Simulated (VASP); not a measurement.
Write the native input for VASP 6.6.1 that does the following.

```yaml
Task: single point
Functional: vdW-DF
Potentials_or_basis: VASP PAW PBE potentials, release 64 (Cu, C)
Cutoff: 520 eV
k_mesh: 12 × 12 × 1
Occupations: fermi-dirac, width 0.05 eV
Spin: no spin polarisation
Further_INCAR_settings: ALGO = Normal; EDIFF = 1e-06
```

The structure of Cu5C2 lies in POSCAR:

```
Cu5C2
1.0
    2.5560000000      0.0000000000      0.0000000000
   -1.2780000000      2.2135609321      0.0000000000
    0.0000000000      0.0000000000     29.3480000000
Cu C
5 2
Direct
    0.0000000000      0.0000000000      0.2214801690
    0.3333333333      0.6666666667      0.2925923402
    0.6666666667      0.3333333333      0.3637045114
    0.0000000000      0.0000000000      0.4348166826
    0.3333333333      0.6666666667      0.5059288538
    0.3333333333      0.6666666667      0.7785198310
    0.6666666667      0.3333333333      0.7785198310
```

The cell was built by a generator and needn't be a form met in nature.

The input as run:

INCAR

```
AGGAC = 0.0
ALGO = Normal
EDIFF = 1E-6
ENCUT = 520
GGA = RE
ISIF = 2
ISMEAR = -1
LASPH = True
LCHARG = False
LREAL = False
LUSE_VDW = True
LWAVE = False
NELM = 100
PREC = Accurate
SIGMA = 0.05
```

KPOINTS

```
k-points
0
Gamma
  12 12 1
```

Potentials or basis: VASP PAW PBE potentials, release 64 (Cu, C).

Command:

```console
$ cat potpaw_PBE.64/Cu/POTCAR potpaw_PBE.64/C/POTCAR > POTCAR
$ mpirun -np 1 vasp_std > vasp.out
```

It gave:

```yaml
Largest_force: 0.291 eV/Å
Band_gap_on_the_k_mesh: none (metal or under the smearing width)
```

Caveat: the PAW data sets were made with another functional, which shifts forces and pressure a little.

It took 8.2 min on 1 thread of Intel(R) Xeon(R) Platinum 8488C (Sapphire Rapids), on a shared host, peak memory 0.76 GiB.
